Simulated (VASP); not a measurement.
Write the native input for VASP 6.6.1 that does the following.

```
Task                   : single point
Functional             : PBE
Potentials or basis    : VASP PAW PBE potentials, release 64 (Pd, I, Al)
Cutoff                 : 520 eV
k mesh                 : 4 × 2 × 2
Occupations            : fermi-dirac, width 0.1 eV
Spin                   : no spin polarisation
Dipole correction      : no
Further INCAR settings : ALGO = Fast; EDIFF = 1e-07; NBANDS = 44
```

The structure of AlPd5I2 lies in POSCAR:

```
AlPd5I2
1.0
    3.9286060000      0.0000000000      0.0000000000
    1.8768610000      9.7583020000      0.0000000000
    0.0000000000      0.0000000000     11.5077290000
Pd I Al
5 2 1
Direct
    0.9845556304      0.0337296386      0.1035399773
    0.0522315977      0.9018945099      0.3027379251
    0.5799772852      0.8591759099      0.1220799517
    0.8817471633      0.2352959562      0.2446655635
    0.3865369692      0.2015906046      0.0692716174
    0.1663515035      0.6903172294      0.1632715717
    0.8289465530      0.3635189811      0.0343041620
    0.5251824008      0.0445021070      0.2744235635
```

The cell was built by a generator and needn't be a form met in nature.

One way to write it, as run:

INCAR

```
ALGO     = Fast           # electronic algorithm
EDIFF    = 1E-7           # SCF threshold, eV
ENCUT    = 520            # plane-wave cutoff, eV
GGA      = PE             # functional
ISIF     = 2              # what is computed and relaxed
ISMEAR   = -1             # smearing method
LASPH    = T              # aspherical terms in the spheres
LCHARG   = F              # write CHGCAR
LREAL    = F              # projectors in reciprocal space
LWAVE    = F              # write WAVECAR
NBANDS   = 44             # bands
NELM     = 100            # most SCF steps
PREC     = Accurate       # precision mode
SIGMA    = 0.1            # smearing width, eV
```

KPOINTS

```
k-points
0
Gamma
  4 2 2
```

Potentials or basis: VASP PAW PBE potentials, release 64 (Pd, I, Al).

Launch:

```sh
$ cat potpaw_PBE.64/Pd/POTCAR potpaw_PBE.64/I/POTCAR potpaw_PBE.64/Al/POTCAR > POTCAR
$ mpirun -np 1 vasp_std > vasp.out
```

It gave:

```
Largest force          : 2.069 eV/Å
Band gap on the k mesh : none (metal or under the smearing width)
```

Caveat: the k mesh is coarse (spacing up to 0.41 Å⁻¹), so the values aren't converged; an odd number of electrons without spin polarisation forces a metal; a magnetic or distorted state may lie lower.

It took 5.3 min on 1 thread of Intel(R) Xeon(R) Platinum 8488C (Sapphire Rapids), with other jobs on the host, peak memory 0.6 GiB.
